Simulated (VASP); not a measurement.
Consider the following.

```
HgS
1.0
    4.48742     0.00000     0.00000
   -2.24371     3.88622     0.00000
    0.00000     0.00000     9.87033
Hg S
3 3
Cartesian
  1.08394   0.00000   6.58023
 -0.54197   0.93872   3.29011
  1.70174   2.94751   0.00000
  2.43887   0.00000   1.64506
 -1.21944   2.11212   8.22528
  1.02428   1.77410   4.93517
```

The numbers are results of PBE GGA, VASP's PBE PAW potentials (set 64) (plane waves; VASP), not measurements. Run with 300 eV cut-off, 5×5×2 Γ-centred mesh, Fermi-Dirac smearing of 0.020 eV, potentials Hg S.

### Question
Give the stress tensor in GPa (positive for a compressed cell).

### Answer

```
-1.93   0.00   0.00
 0.00  -1.93   0.00
 0.00   0.00  -2.85
```
The pressure is its mean diagonal, -2.24 GPa.

The structure comes from a computed database's HgS entry, a phase known from measurement. The cell was not relaxed at this level.
